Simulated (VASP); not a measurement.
Computed with modified Becke-Johnson potential (mBJ), VASP's PBE PAW potentials (set 64) (plane waves; VASP).

VASP input:

POSCAR:
```
Ga8As3Sb5
12.0851480
  0.0000000000   0.4999999965   0.4997401339
  0.4997401339   0.0000000000   0.4997401339
  0.4997401339   0.4999999965   0.0000000000
Ga Sb As
8 5 3
Cart
  0.4949948097   0.4958356608   0.0047453243
  0.7492904572   0.2586562352   0.4994203903
  0.7492904572   0.9913437560   0.7499299446
  0.5000598776   0.2586562352   0.2501898106
  0.4949948097   0.2541643339   0.7448648767
  0.2546153912   0.4958356608   0.2451247427
  0.2546153912   0.2541643339   0.5044854582
  0.5000598776   0.4913437595   0.4994203903
  0.1249902315   0.1249999991   0.1249350335
  0.3748051005   0.1249999991   0.3747499025
  0.1249350335   0.3749999974   0.3748051005
  0.3748051005   0.6249999956   0.3748602985
  0.6246199694   0.6249999956   0.6246751674
  0.3748051005   0.3751747715   0.1249350335
  0.6246751674   0.3749999974   0.3748051005
  0.3748051005   0.3748252233   0.6246751674
```

### KPOINTS
```
kpoints
0
Gamma
  4 4 4
```

### INCAR
```
# general
SYSTEM  = Ga8As3Sb5
PREC    = Accurate
ENCUT   = 400
LREAL   = Auto
LASPH   = T   # aspherical one-centre terms

# electronic loop
EDIFF   = 1E-6   # SCF stop (eV)
NELM    = 200
ALGO    = Normal   # blocked Davidson
LMAXMIX = 4   # l cut-off of mixed one-centre charges
LMIXTAU = T

# smearing
ISMEAR  = 0   # Gaussian
SIGMA   = 0.05

# functional
METAGGA = MBJ

# ions
ISIF    = 0

# output
LWAVE   = F
LCHARG  = F
```

POTCAR, in this order: Ga_d Sb As (PBE.64 set). Program: vasp_std. Read from the step before: WAVECAR.

Output of the run:

### OSZICAR
```
       N       E                     dE             d eps       ncg     rms          rms(c)
DAV:   1     0.271965476237E+04    0.27197E+04   -0.16230E+01  2942   0.266E+01    0.399E+00
DAV:   2     0.271985922332E+04    0.20446E+00   -0.83496E+00  2324   0.114E+01    0.471E+00
DAV:   3     0.272076944961E+04    0.91023E+00   -0.41790E-01  2748   0.304E+00    0.417E+00
DAV:   4     0.272416006908E+04    0.33906E+01   -0.18175E+00  2260   0.459E+00    0.110E+00
DAV:   5     0.272497116238E+04    0.81109E+00   -0.68302E-01  2382   0.255E+00    0.553E-01
DAV:   6     0.272539680266E+04    0.42564E+00   -0.52067E-02  2456   0.680E-01    0.282E-01
DAV:   7     0.272567378257E+04    0.27698E+00   -0.29109E-02  2346   0.469E-01    0.165E-01
DAV:   8     0.272567027097E+04   -0.35116E-02   -0.18252E-02  2392   0.376E-01    0.114E-01
DAV:   9     0.272571507464E+04    0.44804E-01   -0.38287E-03  2434   0.256E-01    0.763E-02
DAV:  10     0.272572732224E+04    0.12248E-01   -0.73690E-04  2648   0.101E-01    0.577E-02
DAV:  11     0.272574078380E+04    0.13462E-01   -0.38139E-04  2540   0.553E-02    0.135E-02
DAV:  12     0.272574970462E+04    0.89208E-02   -0.14618E-04  2444   0.457E-02    0.101E-02
DAV:  13     0.272575086463E+04    0.11600E-02   -0.57763E-05  2400   0.275E-02    0.497E-03
DAV:  14     0.272575708278E+04    0.62181E-02   -0.10923E-05  1998   0.108E-02    0.168E-03
DAV:  15     0.272576129588E+04    0.42131E-02   -0.24891E-06  1754   0.760E-03    0.243E-03
DAV:  16     0.272576170557E+04    0.40969E-03   -0.82566E-07  1438   0.400E-03    0.161E-03
DAV:  17     0.272576296712E+04    0.12616E-02   -0.65956E-07  1420   0.329E-03    0.607E-04
DAV:  18     0.272576279533E+04   -0.17179E-03   -0.15431E-07  1328   0.221E-03    0.479E-04
DAV:  19     0.272576265068E+04   -0.14466E-03   -0.10221E-07  1334   0.134E-03    0.367E-04
DAV:  20     0.272576257660E+04   -0.74074E-04   -0.32750E-08  1328   0.996E-04    0.199E-04
DAV:  21     0.272576256841E+04   -0.81908E-05   -0.12537E-08  1334   0.536E-04    0.965E-05
DAV:  22     0.272576261515E+04    0.46736E-04   -0.53141E-09  1334   0.423E-04    0.155E-04
DAV:  23     0.272576260844E+04   -0.67103E-05   -0.38976E-09  1334   0.281E-04    0.765E-05
DAV:  24     0.272576260123E+04   -0.72076E-05   -0.15818E-09  1322   0.215E-04    0.521E-05
DAV:  25     0.272576258951E+04   -0.11720E-04   -0.80792E-10  1310   0.131E-04    0.118E-05
DAV:  26     0.272576258932E+04   -0.19092E-06   -0.52502E-10  1316   0.116E-04
   1 F= 0.27257626E+04 E0= 0.27257626E+04  d E =-.681172E-07
```

### OUTCAR
```
------------------------ aborting loop because EDIFF is reached ----------------------------------------
  volume of cell :      440.80
      direct lattice vectors                 reciprocal lattice vectors
     0.000000000  6.042573958  6.039433480    -0.082789222  0.082746195  0.082789222
     6.039433480  0.000000000  6.039433480     0.082789222 -0.082746195  0.082789222
     6.039433480  6.042573958  0.000000000     0.082789222  0.082746195 -0.082789222
 POSITION                                       TOTAL-FORCE (eV/Angst)
 -----------------------------------------------------------------------------------
      5.98209      5.99225      0.05735         0.445659      0.514507     -0.445659
      9.05529      3.12590      6.03557        -0.046921     -1.080105     -0.046921
      9.05529     11.98054      9.06301        -0.046921      1.080105      0.046921
      6.04330      3.12590      3.02358         0.046921     -1.080105      0.046921
      5.98209      3.07161      9.00180         0.445659     -0.514507      0.445659
      3.07706      5.99225      2.96237        -0.445659      0.514507      0.445659
      3.07706      3.07161      6.09678        -0.445659     -0.514507     -0.445659
      6.04330      5.93796      6.03557         0.046921      1.080105     -0.046921
      1.51053      1.51064      1.50986        -0.150467      0.000000     -0.000000
      4.52958      1.51064      4.52891        -0.000000      0.000000      0.150467
      1.50986      4.53193      4.52958        -0.000000      0.000000     -0.000000
      4.52958      7.55322      4.53024        -0.000000      0.000000     -0.150467
      7.54862      7.55322      7.54929         0.150467      0.000000     -0.000000
      4.52958      4.53404      1.50986        -0.000000      0.103028     -0.000000
      7.54929      4.53193      4.52958        -0.000000      0.000000     -0.000000
      4.52958      4.52982      7.54929        -0.000000     -0.103028     -0.000000
 -----------------------------------------------------------------------------------
    total drift:                                0.003106      0.003388      0.003101
  FREE ENERGIE OF THE ION-ELECTRON SYSTEM (eV)
  ---------------------------------------------------
  free  energy   TOTEN  =      2725.7625893168 eV

  energy  without entropy=     2725.7625893849  energy(sigma->0) =     2725.76258935

     CMBJ =    1.0000

     CMBJA=   -0.0120

     CMBJB=    1.0230

     CMBJE=    0.5000

    CMBJ =    1.2135
```
(Selected blocks of OUTCAR.)

File OUTCAR:
```
 val. band max:        4.1717846186   @ k =   0.0000   0.0000   0.0000

 cond. band min:       4.4848672300   @ k =   0.0000   0.0000   0.0000


 Fermi energy:         4.3308774162

 k-point     1 :       0.0000    0.0000    0.0000
  band No.  band energies     occupation
      1     -11.2185      2.00000
      2     -11.1939      2.00000
      3     -11.1921      2.00000
      4     -11.1853      2.00000
      5     -11.1803      2.00000
      6     -11.1801      2.00000
      7     -11.1596      2.00000
      8     -11.1577      2.00000
      9     -11.1576      2.00000
     10     -11.1552      2.00000
     11     -11.1513      2.00000
     12     -11.1511      2.00000
     13     -11.1030      2.00000
     14     -11.0993      2.00000
     15     -11.0992      2.00000
     16     -11.0975      2.00000
     17     -11.0937      2.00000
     18     -11.0922      2.00000
     19     -11.0922      2.00000
     20     -11.0903      2.00000
     21     -11.0407      2.00000
     22     -11.0241      2.00000
     23     -11.0230      2.00000
     24     -11.0200      2.00000
     25     -11.0151      2.00000
     26     -11.0149      2.00000
     27     -10.9975      2.00000
     28     -10.9974      2.00000
     29     -10.9953      2.00000
     30     -10.9934      2.00000
     31     -10.9876      2.00000
     32     -10.9875      2.00000
     33     -10.9366      2.00000
     34     -10.9356      2.00000
     35     -10.9356      2.00000
     36     -10.9313      2.00000
     37     -10.9301      2.00000
     38     -10.9283      2.00000
     39     -10.9277      2.00000
     40     -10.9276      2.00000
     41      -7.4755      2.00000
     42      -6.6357      2.00000
     43      -6.3783      2.00000
     44      -5.4962      2.00000
     45      -5.2913      2.00000
     46      -5.2913      2.00000
     47      -4.6880      2.00000
     48      -4.4666      2.00000
     49      -2.1737      2.00000
     50      -2.1737      2.00000
     51      -2.1616      2.00000
...
```

mBJ is a potential without an energy functional, so only the levels count. Unless said otherwise, spin-orbit coupling is left out, though it shifts the bands of the heavy elements here.

The cell's shape comes from a PBE relaxation.
